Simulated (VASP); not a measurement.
# Na2LiAlP4O11F4 in VASP: electric field gradients with PBE

Aim: the electric field gradients of Na2LiAlP4O11F4 with PBE.

Program: VASP 6.6.1. These are calculated values, not measurements. Logs are shortened: lines on timing, memory, paths and dates and some standing lists are left out, and cuts for length are marked.

### 1 The cell of the first run

The cell holds a disordered packing, 23 atoms: a = 7.037 Å, b = 7.103 Å, c = 6.203 Å, α = 98.14°, β = 88.56°, γ = 91.76°.

### 2 Electric field gradients, PBE

Input file INCAR:

```
SYSTEM = Na2LiAlP4O11F4
  PREC = Accurate
  ENCUT = 520
  EDIFF = 1E-8
  ISMEAR = 0
  SIGMA = 0.01
  LREAL = Auto
  LASPH = .TRUE.
  NELM = 60
  ALGO = Normal
  ISIF = 2
  LWAVE = .FALSE.
  LCHARG = .FALSE.
  GGA = PE
  LEFG = .TRUE.
  ISYM = 0
  NBANDS = 84
```

Input file KPOINTS:

```
Automatic mesh
0
G
  2 2 2
  0 0 0
```

Input file POSCAR:

```
Na2LiAlP4O11F4
1.0
    7.0362037000     -0.1059823200      0.0791383300
   -0.1059823200      7.0868886800     -0.4693157800
    0.0791383300     -0.4693157800      6.1845474700
P Al Na Li F O
4 1 2 1 4 11
Direct
    0.8141714100      0.2772433800      0.1257934900
    0.3773888200      0.6874898000      0.6930527000
    0.7285142100      0.8649796000      0.9242549200
    0.4342997900      0.3953258100      0.3117613800
    0.0921875600      0.6197727000      0.0794903400
    1.0194287100      0.9639429200      0.4548842600
   -0.0795244200      0.4851842000      0.6151811800
    0.4153772200      0.9369968000      0.3181006600
    0.7486076600      0.8773077600      0.6574398300
    0.9636165800      0.6479633600      0.3336865500
    0.2047846100     -0.1502547100      0.1481936700
    0.6729608000      0.8782908200      0.1918310400
    0.5030963400      0.5355655400      0.5319846200
    0.3208380700      0.8496814200      0.5827877700
    0.2214516800      0.5754014600      0.7977855600
    0.7427931700      0.0966698000      0.9540499100
    0.5252159000      0.7531292900      0.8857567500
    0.8805976800      0.2262431100      0.3363473300
    0.3926501000      0.2018534300      0.3676728100
    0.6245641700      0.4022069200      0.1590783600
    0.9492415800      0.3843209600     -0.0132857100
    0.9009762500      0.7432956200      0.9267704000
    0.2869241300      0.4959029900      0.2047611800
```

Potentials or basis: VASP PAW PBE potentials, release 64 (P, Al, Na_pv, Li_sv, F, O).

On the command line:

```sh
$ cat potpaw_PBE.64/P/POTCAR potpaw_PBE.64/Al/POTCAR potpaw_PBE.64/Na_pv/POTCAR potpaw_PBE.64/Li_sv/POTCAR potpaw_PBE.64/F/POTCAR potpaw_PBE.64/O/POTCAR > POTCAR
$ mpirun -np 1 vasp_std > vasp.out
```

OUTCAR:

```text
SYSTEM = Na2LiAlP4O11F4
   PREC = Accurate
   ENCUT = 520
   EDIFF = 1E-8
   ISMEAR = 0
   LREAL = Auto
   LASPH = .TRUE.
   NELM = 60
   ISIF = 2
   GGA = PE
   ISYM = 0

 ion  position               nearest neighbor table
   1  0.814  0.277  0.126-  18 1.49  21 1.53  20 1.62  16 1.62   5 3.12
   2  0.377  0.687  0.693-  14 1.49  15 1.52  17 1.61  13 1.63   4 2.95
   3  0.729  0.865  0.924-  22 1.51  17 1.62  16 1.63   9 1.67  12 1.69
   4  0.434  0.395  0.312-  19 1.48  23 1.50  20 1.62  13 1.65   2 2.95
   5  0.092  0.620  0.079-  10 1.79  11 1.79  23 1.89  15 1.94  21 1.95  22 1.96   1 3.12
   6  0.019  0.964  0.455-  10 2.29  11 2.34  18 2.35
   7  0.920  0.485  0.615-  10 2.24  18 2.35
   8  0.415  0.937  0.318-  19 1.87  11 1.88  14 1.93  12 1.99
   9  0.749  0.877  0.657-   3 1.67
  10  0.964  0.648  0.334-   5 1.79   7 2.24   6 2.29
  11  0.205  0.850  0.148-   5 1.79   8 1.88   6 2.34
  12  0.673  0.878  0.192-   3 1.69   8 1.99
  13  0.503  0.536  0.532-   2 1.63   4 1.65
  14  0.321  0.850  0.583-   2 1.49   8 1.93
  15  0.221  0.575  0.798-   2 1.52   5 1.94
  16  0.743  0.097  0.954-   1 1.62   3 1.63
  17  0.525  0.753  0.886-   2 1.61   3 1.62
  18  0.881  0.226  0.336-   1 1.49   6 2.35   7 2.35
  19  0.393  0.202  0.368-   4 1.48   8 1.87
  20  0.625  0.402  0.159-   1 1.62   4 1.62
  21  0.949  0.384  0.987-   1 1.53   5 1.95
  22  0.901  0.743  0.927-   3 1.51   5 1.96
  23  0.287  0.496  0.205-   4 1.50   5 1.89

IMPORTANT INFORMATION: All symmetrisations will be switched off!
NOSYMM: (Re-)initialisation of all symmetry stuff for point group C_1.

----------------------------------------------------------------------------------------

                                     Primitive cell

  volume of cell :     306.7354

  direct lattice vectors                    reciprocal lattice vectors
     7.036203700 -0.105982320  0.079138330     0.142171197  0.002015782 -0.001666274
    -0.105982320  7.086888680 -0.469315780     0.002015782  0.141846914  0.010738291
     0.079138330 -0.469315780  6.184547470    -0.001666274  0.010738291  0.162529517

  length of vectors
     7.037446812  7.103202145  6.202833835     0.142195250  0.142267077  0.162892392

  position of ions in fractional coordinates (direct lattice)
     0.814171410  0.277243380  0.125793490
     0.377388820  0.687489800  0.693052700
     0.728514210  0.864979600  0.924254920
     0.434299790  0.395325810  0.311761380
     0.092187560  0.619772700  0.079490340
     0.019428710  0.963942920  0.454884260
[... 15 lines left out ...]
     0.900976250  0.743295620  0.926770400
     0.286924130  0.495902990  0.204761180

  ion indices of the primitive-cell ions
   primitive index   ion index
                 1           1
                 2           2
                 3           3
                 4           4
                 5           5
                 6           6
[... 15 lines left out ...]
                22          22
                23          23

----------------------------------------------------------------------------------------

 KPOINTS: Automatic mesh

Automatic generation of k-mesh.
 Grid dimensions read from file:
 generate k-points for:    2    2    2

 Generating k-lattice:

  Cartesian coordinates                     Fractional coordinates (reciprocal lattice)
     0.071085599  0.001007891 -0.000833137     0.500000000 -0.000000000  0.000000000
     0.001007891  0.070923457  0.005369145     0.000000000  0.500000000  0.000000000
    -0.000833137  0.005369145  0.081264759     0.000000000  0.000000000  0.500000000

  Length of vectors
     0.071097625  0.071133538  0.081446196

  Shift w.r.t. Gamma in fractional coordinates (k-lattice)
     0.000000000  0.000000000  0.000000000

 Subroutine IBZKPT returns following result:
 ===========================================

 Found      8 irreducible k-points:

 Following reciprocal coordinates:
            Coordinates               Weight
  0.000000  0.000000  0.000000      1.000000
  0.500000 -0.000000  0.000000      1.000000
  0.000000  0.500000  0.000000      1.000000
  0.500000  0.500000  0.000000      1.000000
  0.000000  0.000000  0.500000      1.000000
  0.500000  0.000000  0.500000      1.000000
  0.000000  0.500000  0.500000      1.000000
  0.500000  0.500000  0.500000      1.000000
   k-points           NKPTS =      8   k-points in BZ     NKDIM =      8   number of bands    NBANDS=     84
   number of dos      NEDOS =    301   number of ions     NIONS =     23
   total plane-waves  NPLWV = 139968
   dimension x,y,z NGX =    54 NGY =   54 NGZ =   48
   dimension x,y,z NGXF=   108 NGYF=  108 NGZF=   96
   ions per type =               4   1   2   1   4  11
   NGX,Y,Z   is equivalent  to a cutoff of  12.76, 12.64, 12.86 a.u.
   NGXF,Y,Z  is equivalent  to a cutoff of  25.51, 25.28, 25.73 a.u.
 SYSTEM =  Na2LiAlP4O11F4
   PREC   = accura    normal or accurate (medium, high low for compatibility)
   ISTART =      0    job   : 0-new  1-cont  2-samecut
   ICHARG =      2    charge: 1-file 2-atom 10-const
   ISPIN  =      1    spin polarized calculation?
   LNONCOLLINEAR =      F non collinear calculations
   LSORBIT =      F    spin-orbit coupling
   LASPH  =      T    aspherical Exc in radial PAW
   ENCUT  =  520.0 eV  38.22 Ry    6.18 a.u.  13.08 13.21 11.53*2*pi/ulx,y,z
   NELM   =     60;   NELMIN=  2; NELMDL= -5     # of ELM steps
   EDIFF  = 0.1E-07   stopping-criterion for ELM
   LREAL  =      T    real-space projection
   EDIFFG = 0.1E-06   stopping-criterion for IOM
   NSW    =      0    number of steps for IOM
   IBRION =     -1    ionic relax: 0-MD 1-quasi-New 2-CG
   NFREE  =      0    steps in history (QN), initial steepest desc. (CG)
   ISIF   =      2    stress and relaxation
   ISYM   =      0    0-nonsym 1-usesym 2-fastsym
   POTIM  = 0.5000    time-step for ionic-motion
   TEBEG  =    0.0;   TEEND  =   0.0 temperature during run
   PSTRESS=    0.0 pullay stress
   NELECT =     134.0000    total number of electrons
   NUPDOWN=      -1.0000    fix difference up-down
   EMIN   =  10.00;   EMAX   =-10.00  energy-range for DOS
   EFERMI =   0.00;   METHOD = LEGACY
   ISMEAR =     0;   SIGMA  =   0.01  broadening in eV -4-tet -1-fermi 0-gaus
   EFERMI_NEDOS =   21; number of points for ismear=-14 and -15
   IALGO  =     38    algorithm
   IMIX   =      4    mixing-type and parameters
     AMIX     =   0.40;   BMIX     =  1.00
     AMIX_MAG =   1.60;   BMIX_MAG =  1.00
  volume/ion in A,a.u.               =      13.34        90.00
  Fermi-wavevector in a.u.,A,eV,Ry     =   1.242191  2.347401 20.994320  1.543039
  Thomas-Fermi vector in A             =   2.376556
   LORBIT       =      0    0 simple, 1 ext, 2 COOP (PROOUT), +10 PAW based schemes
   GGA     = PE    functional components
   LHFCALC =     F    Hartree Fock is set to
   AEXX    =    0.0000 exact exchange contribution
   IVDW    =     0    specifies the selected vdW correction
   LEPSILON=     F    determine dielectric tensor
   LRPA    =     F    only Hartree local field effects (RPA)
 non-spin polarized calculation
 Gauss-broadening in eV      SIGMA  =   0.01
  energy-cutoff  :      520.00
  volume of cell :      306.74
 maximum number of plane-waves:      8288
 NGX is ok and might be reduce to    54
   NGX = 27   NGY = 27   NGZ = 23

 number of electron     133.9999995 magnetization

 Free energy of the ion-electron system (eV)
  ---------------------------------------------------
  ext. energy  EPLUGINS =         0.00000000
  ---------------------------------------------------
  free energy    TOTEN  =      -147.48034064 eV

  energy without entropy =     -147.48034064  energy(sigma->0) =     -147.48034064

 E-fermi :  -0.0176     XC(G=0):  -8.6287

 val. band max:       -0.1488515075   @ k =   0.5000  -0.0000   0.0000
 cond. band min:       5.1300128868   @ k =   0.0000   0.0000   0.0000
 fundamental gap:      5.2788643943
 Fermi energy:        -0.0175764276

 k-point     1 :       0.0000    0.0000    0.0000
  band No.  band energies     occupation
      1     -41.9716      2.00000
      2     -23.6388      2.00000
      3     -22.9281      2.00000
      4     -21.2723      2.00000
      5     -21.0940      2.00000
      6     -20.8779      2.00000
[... 71 lines left out ...]
     78       9.3634      0.00000
     79       9.4913      0.00000
[... 572 lines left out ...]
     78       8.9989      0.00000
     79       9.0848      0.00000
 [bands above 79 left out]

------------------------ aborting loop because EDIFF is reached ----------------------------------------

  FORCE on cell =-STRESS in cart. coord.  units (eV):
  Direction    XX          YY          ZZ          XY          YZ          ZX
  --------------------------------------------------------------------------------------
  -------------------------------------------------------------------------------------
  Total       -0.9543021     -0.9058078     -0.7021704      0.0610253     -0.0057657     -0.2258017
  in kB       -4.9846257     -4.7313243     -3.6676611      0.3187545     -0.0301162     -1.1794347
  external PRESSURE =      -4.4612037 kB  Pullay stress =       0.0000000 kB

 VOLUME and BASIS-vectors are now :
 -----------------------------------------------------------------------------
  energy-cutoff  :      520.00
  volume of cell :      306.74
      direct lattice vectors                 reciprocal lattice vectors
     7.036203700 -0.105982320  0.079138330     0.142171197  0.002015782 -0.001666274
    -0.105982320  7.086888680 -0.469315780     0.002015782  0.141846914  0.010738291
     0.079138330 -0.469315780  6.184547470    -0.001666274  0.010738291  0.162529517

 POSITION                                       TOTAL-FORCE (eV/Angst)
 -----------------------------------------------------------------------------------
      5.70925      1.81947      0.71229        -0.004676      0.008084     -0.020024
      2.63737      4.50691      3.99343         0.020237     -0.000104      0.045874
      5.10745      5.61904      5.36780         0.013133     -0.011740      0.030605
      3.03860      2.60929      1.77694        -0.018221      0.034498     -0.041723
      0.58926      4.34518      0.20804         0.005568     -0.060010     -0.052100
      0.07054      6.61581      2.36240         0.012412      0.027937      0.001019
[... 15 lines left out ...]
      6.33402      4.73722      5.45412        -0.041806      0.016985      0.027799
      1.98250      3.38790      1.05633         0.073042     -0.057891      0.044130
 -----------------------------------------------------------------------------------
    total drift:                               -0.005532      0.004363      0.009898

  FREE ENERGIE OF THE ION-ELECTRON SYSTEM (eV)
  ---------------------------------------------------
  free  energy   TOTEN  =      -147.4803406439 eV

  energy  without entropy=     -147.4803406439  energy(sigma->0) =     -147.48034064

 Electric field gradients (V/A^2)
---------------------------------------------------------------------
 ion       V_xx      V_yy      V_zz      V_xy      V_xz      V_yz
---------------------------------------------------------------------
   1      15.700    23.771   -39.471   -14.120     2.124    55.465
   2      15.493   -28.352    12.859    -6.907    10.605    60.535
   3     -31.815   -11.384    43.199    28.330   -13.365    -2.060
   4      19.568   -54.828    35.260    17.585   -17.307    46.585
   5       4.262    -1.067    -3.194    -8.466     8.259    -3.263
   6      -0.384    -6.605     6.989     6.086     2.467     3.567
[... 15 lines left out ...]
  22      53.178    21.981   -75.159   -72.083    23.984    -0.613
  23      27.974   -16.168   -11.807   -59.661    53.367   -38.264
---------------------------------------------------------------------

 Electric field gradients after diagonalization (V/A^2)
 (convention: |V_zz| > |V_xx| > |V_yy|)
----------------------------------------------------------------------
 ion       V_xx      V_yy      V_zz     asymmetry (V_yy - V_xx)/ V_zz
----------------------------------------------------------------------
   1      58.909    13.699   -72.608       0.623
   2      56.727    16.535   -73.262       0.549
   3      46.480     6.242   -52.722       0.763
   4      57.443    22.468   -79.911       0.438
   5      -9.358    -5.301    14.660       0.277
   6       9.641     0.877   -10.517       0.833
[... 15 lines left out ...]
  22     -81.709   -31.563   113.272       0.443
  23     -57.777   -48.310   106.087       0.089
----------------------------------------------------------------------

           NMR quadrupolar parameters

 Cq : quadrupolar parameter    Cq=e*Q*V_zz/h
 eta: asymmetry parameters     (V_yy - V_xx)/ V_zz
 Q  : nuclear electric quadrupole moment in mb (millibarn)
----------------------------------------------------------------------
 ion       Cq(MHz)       eta       Q (mb)
----------------------------------------------------------------------
   1      -0.176       0.623       1.000
   2      -0.177       0.549       1.000
   3      -0.127       0.763       1.000
   4      -0.193       0.438       1.000
   5       0.035       0.277       1.000
   6      -0.025       0.833       1.000
[... 15 lines left out ...]
  22       0.274       0.443       1.000
  23       0.257       0.089       1.000
----------------------------------------------------------------------
```

Wall time 8.1 min (1 thread of AMD EPYC 7R43 (Zen 3), shared host); peak memory 0.42 GiB.

What came out:

```yaml
Free_energy: -147.4803 eV
Largest_force: 0.103 eV/Å
Band_gap_on_the_k_mesh: 5.28 eV (least direct gap 5.29 eV)
Largest_electric_field_gradient_by_atom: P -72.6, -73.3, -52.7, -79.9; Al +14.7; Na -10.5, +14.5; Li +0.8; F +178.3, +69.4, +70.4 (each value once); O +134.5, +83.1, +100.7, +151.1, +148.8, +85.7, +80.5, +137.7, +100.2, +113.3, +106.1 V/Å²
```

Forces on the atoms (eV/Å):
```
P   -0.005  0.008 -0.020
P    0.020  0.000  0.046
P    0.013 -0.012  0.031
P   -0.018  0.034 -0.042
Al   0.006 -0.060 -0.052
Na   0.012  0.028  0.001
Na  -0.001 -0.009  0.004
Li   0.004  0.013  0.014
F    0.002  0.012 -0.077
F   -0.026  0.003  0.008
F    0.010  0.031 -0.002
F   -0.028 -0.003  0.043
O   -0.068  0.008 -0.026
O    0.018 -0.051  0.021
O    0.074  0.045 -0.017
O    0.034 -0.015  0.062
O    0.007  0.032 -0.072
O   -0.021  0.002 -0.065
O    0.006  0.067 -0.034
O   -0.017 -0.068  0.060
O   -0.055 -0.025  0.045
O   -0.042  0.017  0.028
O    0.073 -0.058  0.044
```

Levels at points of the mesh, in eV from the valence-band top:
```tsv
k point	band 65	band 66	band 67	band 68	band 69	band 70
(0.00, 0.00, 0.00)	-0.39	-0.26	-0.01	5.28	6.86	7.86
(0.50, 0.00, 0.00)	-0.32	-0.31	0.00	6.04	6.71	7.31
(0.00, 0.50, 0.00)	-0.33	-0.24	-0.03	6.32	6.41	7.36
(0.50, 0.50, 0.00)	-0.32	-0.21	-0.01	6.41	7.05	7.43
(0.00, 0.00, 0.50)	-0.36	-0.22	-0.01	6.28	6.90	7.53
(0.50, 0.00, 0.50)	-0.44	-0.17	-0.02	6.55	7.12	7.77
(0.00, 0.50, 0.50)	-0.33	-0.20	-0.05	6.31	7.50	7.60
(0.50, 0.50, 0.50)	-0.34	-0.16	-0.04	6.47	7.66	7.79
```

Electric field gradients, principal values (V/Å²):
```
atom    least    middle  greatest (by size)
 1 P   13.699    58.909             -72.608
 2 P   16.535    56.727             -73.262
 3 P    6.242    46.480             -52.722
 4 P   22.468    57.443             -79.911
5 Al   -5.301    -9.358              14.660
6 Na    0.877     9.641             -10.517
7 Na   -0.775   -13.687              14.462
8 Li   -0.233    -0.517               0.750
 9 F  -80.393   -97.877             178.270
10 F  -23.394   -45.996              69.390
11 F  -29.067   -41.370              70.437
12 F  -74.247  -104.045             178.292
13 O  -24.077  -110.435             134.512
14 O  -39.301   -43.833              83.134
15 O  -29.010   -71.725             100.734
16 O  -51.415   -99.697             151.112
17 O  -67.935   -80.825             148.760
18 O  -33.545   -52.118              85.663
19 O  -34.280   -46.251              80.531
20 O  -46.294   -91.433             137.727
21 O  -36.622   -63.542             100.164
22 O  -31.563   -81.709             113.272
23 O  -48.310   -57.777             106.087
```

Caveat: the k points lie up to 0.51 Å⁻¹ apart; the cutoff is under 1.25 times the usual one of these potentials, so pressure, stress and relaxed cells hold a basis-set (Pulay) error; without QUAD_EFG the Cq values of the log hold for a quadrupole moment of 1 mb, not for the nuclei.
